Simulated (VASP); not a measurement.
Level of theory: LDA (Ceperley-Alder, Perdew-Zunger), VASP's LDA PAW potentials (set 64) (plane waves; VASP). Each cell was relaxed at this level.

Q: Which of these has an unstable (imaginary) mode at Γ?
A) Be2C, Fm-3m (225)
B) TeWO6, Fm-3m (225)
C) Rb2O2, Immm (71)
D) Mg2SeS, P-4m2 (115)

A: B, TeWO6, Fm-3m (225). Its optical Γ-point modes are 101i (×3), 231 (×3), 243 (×3), 346 (×3), 415 (×3), 706 (×2), 769 (×3), 1048 cm⁻¹.
